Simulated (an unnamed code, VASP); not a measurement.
# Cross-check of C ((4,4) C nanotube) between VASP and the unnamed code

Wanted: the spread between two codes on one cell, functional and k mesh. Of the first pair: The structure shown is the start of the unnamed-code relaxation below; VASP solves that cell, so the two are compared at the walk's first step.

Program: the unnamed code. Level of theory: plane waves, with VASP 6.6.1 beside it; PBE. Results are calculated unless marked as measured.

**1. Set-up**

The cell holds 16 atoms: 16 C. Cell: a = 12.224 Å, b = 12.224 Å, c = 2.460 Å, α = 90.0°, β = 90.0°, γ = 90.0°. Vacuum lies along a and b. The structure's axis is c.

Coordinates:

```cif
data_structure
_symmetry_space_group_name_H-M 'P 1'
_symmetry_Int_Tables_number 1
_cell_length_a 12.2240
_cell_length_b 12.2240
_cell_length_c 2.4595
_cell_angle_alpha 90.000
_cell_angle_beta 90.000
_cell_angle_gamma 90.000
_cell_volume 367.52
loop_
_atom_site_label
_atom_site_type_symbol
_atom_site_fract_x
_atom_site_fract_y
_atom_site_fract_z
_atom_site_occupancy
C1 C 0.69214 0.61093 0.00000 1
C2 C 0.72186 0.50000 0.00000 1
C3 C 0.28570 0.55742 0.50000 1
C4 C 0.34312 0.65688 0.50000 1
C5 C 0.34312 0.34312 0.50000 1
C6 C 0.44258 0.28570 0.50000 1
C7 C 0.55742 0.71430 0.50000 1
C8 C 0.65688 0.65688 0.50000 1
C9 C 0.65688 0.34312 0.50000 1
C10 C 0.71430 0.44258 0.50000 1
C11 C 0.27814 0.50000 0.00000 1
C12 C 0.30786 0.38907 0.00000 1
C13 C 0.38907 0.69214 0.00000 1
C14 C 0.50000 0.72186 0.00000 1
C15 C 0.50000 0.27814 0.00000 1
C16 C 0.61093 0.30786 0.00000 1
```

**2. The unnamed code: relaxation, PBE**

The unnamed code runs on its default PAW (the set named soft_2) files.

The two programs are compared at the cell with which this relaxation starts, whose forces are those of its first step.

Contents of input.yaml:

```yaml
crystal:
  lattice:
    - [12.224, 0.0, 0.0]
    - [0.0, 12.224, 0.0]
    - [0.0, 0.0, 2.4595121467]
  atoms:
    - { symbol: C, position: [0.692135252, 0.610929348, 0.0] }
    - { symbol: C, position: [0.721858676, 0.500000019, 0.0] }
    - { symbol: C, position: [0.285701012, 0.557421265, 0.5] }
    - { symbol: C, position: [0.343122258, 0.65687778, 0.5] }
    - { symbol: C, position: [0.343122258, 0.343122258, 0.5] }
    - { symbol: C, position: [0.442578773, 0.285701012, 0.5] }
    - { symbol: C, position: [0.557421265, 0.714299026, 0.5] }
    - { symbol: C, position: [0.65687778, 0.65687778, 0.5] }
    - { symbol: C, position: [0.65687778, 0.343122258, 0.5] }
    - { symbol: C, position: [0.714299026, 0.442578773, 0.5] }
    - { symbol: C, position: [0.278141361, 0.500000019, 0.0] }
    - { symbol: C, position: [0.307864785, 0.38907069, 0.0] }
    - { symbol: C, position: [0.38907069, 0.692135252, 0.0] }
    - { symbol: C, position: [0.500000019, 0.721858676, 0.0] }
    - { symbol: C, position: [0.500000019, 0.278141361, 0.0] }
    - { symbol: C, position: [0.610929348, 0.307864785, 0.0] }
kpoints:
  mp_grid: { grid: [1, 1, 33] }
scf:
  occupations: { method: fermi_dirac, width: 0.05 }
hamiltonian:
  xc: pbe
relax:
  cell: { fix: [a, b, alpha, beta, gamma] }
  max_steps: 60
```

Launch:

```console
$ dft run input.yaml --threads 16 --pin off --max-ram 61440MiB --backend cuda --events-out ev --progress --plain --runs-dir out --max-vram 78GiB
```

Numbers of over 12 decimals in the logs are rounded to 6 here.

Log:

```text
Engine: dft, aarch64-unknown-linux-gnu
Pseudopotentials: kind: paw
Pseudopotential: C, paw, valence charge 4, recommended cutoff 420 eV (normal), C.paw
Functional definition: PBE
  parameter kappa = 0.804
  parameter beta = 0.066725
  exchange = pbe_x(kappa = kappa, mu = beta*pi^2/3)
  correlation = pbe_c(beta = beta)
concurrent solve slots: 9 of 16 are kept, ahead of what memory takes: no pass of the eigensolver takes more rounds on 9
device memory: the entry about to start is reckoned to put 7.7 GiB on a device that reports 148.4 GiB free (of which the cap on the GPU budget leaves the run 78.0 GiB)
GPU FFT provider: cuFFT
GPU libraries: cuBLAS 13.8.1, cuFFT 12.4.0, cuSOLVER 12.3.2
GPU matrix products: emulated (plane waves: as basis.precision tells), large ones in fixed point in workspaces of 1.00 GiB
Crystal: 16 atoms, lattice volume = 367.515 Å³
Basis set: ecut = 420 eV, 7121 PW (Γ), exchange–correlation on 180×180×36 points (8 copies of the dense FFT grid, shifted against one another)
Bands: 48, of which v1, the nominal top of the filled ones, is band 32 counted from 1 (31 counted from 0)
Symmetry: 8 space group operations
Space group: P4/m (ITA 83), of the structure as read, at distance tolerance 7.2e-5 Å
k-points: 17 of 33
Non-local potential: C, projectors of the file, l = 0: 2, l = 1: 2, l = 2: 1
PAW form: soft (Blöchl's): semilocal exchange-correlation on the pseudo side does not see the compensation charge
PAW one-centre angular grid: C, 110 points (default); XC on 64 Gauss nodes
Initial density: superposition of atomic densities (neutral atoms: chi_scale 0, normalization atom), corrected by the library's trained network
Initial wavefunctions: pseudopotential atomic-orbital guess
GPU buffer pool allocated for 145800 grid points (all kernels)
GPU transforms: local potential and band sums: pruned to the plane-wave sphere, on 81×81×18
Functional: x = pbe(κ = 0.804, μ = 0.219515), c = pbe(β = 0.066725)
SCF iter   1: F=—  HF=-4010.559556 eV  |F-HF|=—  |Δ(HF+E_count)|=         —  Δρ=3.98e-3  dr2=4.42e-2  ethr=1.77e-3  ⟨swp⟩=13.0  Hψ=5874  notcnv=0  defer=77
preconditioner: auto → LDOS  [metal: Δε(μ)=0.105 eV  Ē_g=14.238 eV  σ=0.050 eV  W_gap=0.48  n_scr=44 (ndim 8)  ℏωp=15.5 eV  f_vac=0.582  D(μ)=0.94/eV (n_scr^D=4)  β→1.0]
SCF iter   2: F=—  HF=-4010.585646 eV  |F-HF|=—  |Δ(HF+E_count)|=   2.61e-2  Δρ=9.95e-4  dr2=1.21e-2  ethr=6.90e-5  ⟨swp⟩=3.6  Hψ=1783  notcnv=0  defer=144
SCF iter   3: F=—  HF=-4010.583841 eV  |F-HF|=—  |Δ(HF+E_count)|=   1.80e-3  Δρ=6.85e-4  dr2=6.69e-3  ethr=1.89e-5  ⟨swp⟩=2.5  Hψ=1246  notcnv=0  defer=144
SCF iter   4: F=—  HF=-4010.582183 eV  |F-HF|=—  |Δ(HF+E_count)|=   1.66e-3  Δρ=2.67e-4  dr2=9.30e-4  ethr=1.05e-5  ⟨swp⟩=2.0  Hψ=977  notcnv=0  defer=144
SCF iter   5: F=—  HF=-4010.581977 eV  |F-HF|=—  |Δ(HF+E_count)|=   2.05e-4  Δρ=5.66e-5  dr2=4.46e-5  ethr=1.45e-6  ⟨swp⟩=2.0  Hψ=1005  notcnv=0  defer=144
SCF iter   6: F=—  HF=-4010.582107 eV  |F-HF|=—  |Δ(HF+E_count)|=   1.29e-4  Δρ=7.63e-6  dr2=8.97e-7  ethr=6.97e-8  ⟨swp⟩=2.1  Hψ=1136  notcnv=0  defer=144
SCF iter   7: F=-4010.582106 eV  HF=-4010.582106 eV  |F-HF|=1.15e-8  |Δ(HF+E_count)|=   2.32e-7  Δρ=1.56e-6  dr2=1.63e-8  ethr=1.56e-10  ⟨swp⟩=3.3  Hψ=3131  notcnv=0
SCF 1 converged in 7 iterations: F = -4010.582106 eV  dr2 = 1.63e-8
  greatest PAW one-centre occupation: 0.676 electrons in one spin orbital (limit 2), on the C atom at site 9 (counted from 0), in its partial waves of l = 0
relax step   1: F+E_penalty+E_count = -4010.58210644 eV  Δ(F+E_penalty+E_count) = +0.000e0 eV  max|allowed force component| = 4.654e-1 eV/Å  Δτ_max = 0.0000 Å  P = +3.669 GPa  Ω = 367.515 Å³  fix = [a, b, alpha, beta, gamma]  reactions: a +4.250, b +4.250 GPa  (7 SCF iters, dr2 threshold 1.00e-7 eV, accepted)
[...]
relax step   4: F+E_penalty+E_count = -4010.78513988 eV  Δ(F+E_penalty+E_count) = -1.045e-3 eV  max|allowed force component| = 7.683e-3 eV/Å  Δτ_max = 0.0056 Å  P = -0.008 GPa  Ω = 368.310 Å³  energy of the carried Pulay correction = -1.032e-3 eV  fix = [a, b, alpha, beta, gamma]  reactions: a -0.031, b -0.031 GPa  (5 SCF iters, dr2 threshold 6.38e-7 eV, accepted)
[...]
relax step   5: F+E_penalty+E_count = -4010.78614985 eV  Δ(F+E_penalty+E_count) = -1.010e-3 eV  max|allowed force component| = 7.914e-3 eV/Å  Δτ_max = 0.0000 Å  P = -0.001 GPa  Ω = 368.310 Å³  fix = [a, b, alpha, beta, gamma]  reactions: a -0.019, b -0.019 GPa  stress off target by 3.37e-2 GPa on what of the cell is left free  SCF on the basis re-selected at this cell (its energy is not comparable with the rows above)  (6 SCF iters)
basis re-selected at this cell: Δ(F+E_penalty+E_count) = -1.010e-3 eV, ΔP = +0.007 GPa vs the last step (what re-selecting the basis moved, of the pressure what is left beyond the Pulay correction that the steps carried, after the strain that the cell walked since its last selection, with what the two solves' SCF thresholds leave and, on support functions, any second-order correction that the steps lacked; it is no m [...]
SCF converged after 6 iterations
Free energy (F): -4010.786150 eV
Harris-Foulkes:  -4010.786150 eV  (|F-HF|=5.50e-11)
Internal energy: -4010.780105 eV  (E = F + TS)
E sigma→0 (E₀):  -4010.783127 eV
Entropy (-TS):   -0.006045 eV (-0.378 meV/atom)
Fermi energy:    0.158584 eV
--- Per-component energies (eV) ---
  E_band       = -585.560197
  E_kinetic    = 1450.152762
  E_local      = -13206.498388  (includes V_loc(G=0)·N_el)
  E_nonlocal   = 435.776526
  E_hartree    = 5895.455067
  E_xc         = -765.711393
  E_vxc        = -947.836498  (∫ρ·V_xc dr)
  E_paw        = -1588.866952  (= ΣΔE_a)
  E_vpaw       = -108.064810  (= ΣTr[D̂ρ^β])
  E_aug_tail   = 0.000125  (compensation charges beyond the density's cutoff)
  E_ewald      = 3768.912148
  E_smearing   = -0.006045  (= −TS)
  E_closure    = -0.000000  (closes the sum)
  Σ components = -4010.786150   (vs F -4010.786150, Δ=0.00e0)
--- Forces (eV/Å), atoms counted from 1 ---
  atom   1  C      0.00215794    -0.00676824     0.00000000
  atom   2  C     -0.00115414     0.00791444     0.00000000
  atom   3  C      0.00324233     0.00665335     0.00000000
  atom   4  C     -0.00483884    -0.00664969     0.00000000
  atom   5  C      0.00664969    -0.00483884     0.00000000
  atom   6  C     -0.00665335     0.00324233     0.00000000
  atom   7  C      0.00665335    -0.00324233     0.00000000
  atom   8  C     -0.00664969     0.00483884     0.00000000
  atom   9  C      0.00483884     0.00664969     0.00000000
  atom  10  C     -0.00324233    -0.00665335     0.00000000
  atom  11  C      0.00115414    -0.00791444     0.00000000
  atom  12  C     -0.00215794     0.00676824     0.00000000
  atom  13  C      0.00676824     0.00215794     0.00000000
  atom  14  C     -0.00791444    -0.00115414     0.00000000
  atom  15  C      0.00791444     0.00115414     0.00000000
  atom  16  C     -0.00676824    -0.00215794     0.00000000
  max |Σ_I F_I| component: 3.47e-18 eV/Å
--- Stress (GPa, compression-positive) ---
       -0.018571      -0.000000       0.000000
        0.000000      -0.018571       0.000000
        0.000000       0.000000       0.033703
  P = ⅓ Tr σ = -0.0011 GPa (-0.011 kbar)
--- Band table (eV; the first three rows and the last of 17) ---
  k-point 0: bands = [... 28 lower, -3.3450, -3.1876, -3.0110, -1.6847, 1.5208, 3.1553, 3.2835, 3.2835, ... 12 higher]
  k-point 1: bands = [... 28 lower, -3.3280, -3.2166, -3.0789, -1.6666, 1.5202, 3.1774, 3.2831, 3.2831, ... 12 higher]
  k-point 2: bands = [... 28 lower, -3.2771, -3.2771, -3.2758, -1.6121, 1.5158, 3.2436, 3.2780, 3.2780, ... 12 higher]
  k-point 16: bands = [... 28 lower, -2.4215, -2.4215, -2.2249, -2.2244, 1.0616, 1.0623, 1.7784, 1.7784, ... 12 higher]
--- Relaxed structure (4 steps of the walk, 4 accepted, 1 SCFs on fresh bases) ---
  F+E_penalty+E_count = -4010.78614985 eV   max|allowed force component| = 7.914e-3 eV/Å   (the final SCF, on the basis selected at the relaxed cell)
  cell:  # Å, volume = 368.3097 Å³
    - [12.224, 0, 0.0]
    - [0, 12.224, 0.0]
    - [0.0, 0.0, 2.464827]
  atoms:
    - { symbol: C, position: [0.695731, 0.613862, 0.0] }
    - { symbol: C, position: [0.726466, 0.500745, 0.0] }
    - { symbol: C, position: [0.281065, 0.557893, 0.500000] }
    - { symbol: C, position: [0.339349, 0.659595, 0.500000] }
    - { symbol: C, position: [0.340405, 0.339349, 0.500000] }
    - { symbol: C, position: [0.442107, 0.281065, 0.500000] }
    - { symbol: C, position: [0.557893, 0.718935, 0.500000] }
    - { symbol: C, position: [0.659595, 0.660651, 0.500000] }
    - { symbol: C, position: [0.660651, 0.340405, 0.500000] }
    - { symbol: C, position: [0.718935, 0.442107, 0.500000] }
    - { symbol: C, position: [0.273534, 0.499255, 0.0] }
    - { symbol: C, position: [0.304269, 0.386138, 0.0] }
    - { symbol: C, position: [0.386138, 0.695731, 0.0] }
    - { symbol: C, position: [0.499255, 0.726466, 0.0] }
    - { symbol: C, position: [0.500745, 0.273534, 0.0] }
    - { symbol: C, position: [0.613862, 0.304269, 0.0] }
```

It took 3.4 s on 1 × NVIDIA GB200 (shared by up to 2 runs) with 16 threads of Arm Neoverse V2, shared host; peak memory 1.1 GiB.

In the SCF lines HF is the Harris–Foulkes energy and dr2 the Hartree energy of the density residual, in eV; the loop may stop once dr2 is under the threshold and the program's other checks hold. Hψ counts applications of the Hamiltonian.

[end of part 1 of 2]

[Lines on the potential files, build, host, timing and source positions are cut from VASP's logs without a mark.]

[Logs are printed without paths, hosts, clocks, repeated set-up lines and the standing remarks that a program may print on its own settings, such as how far it seeks lower states.]

[Hosts, paths, dates, database ids (printed as entryN), source tags and the programs' standing remarks are cut or masked in the printed files.]

[VASP runs that did not converge can be left out without a line of their own.]
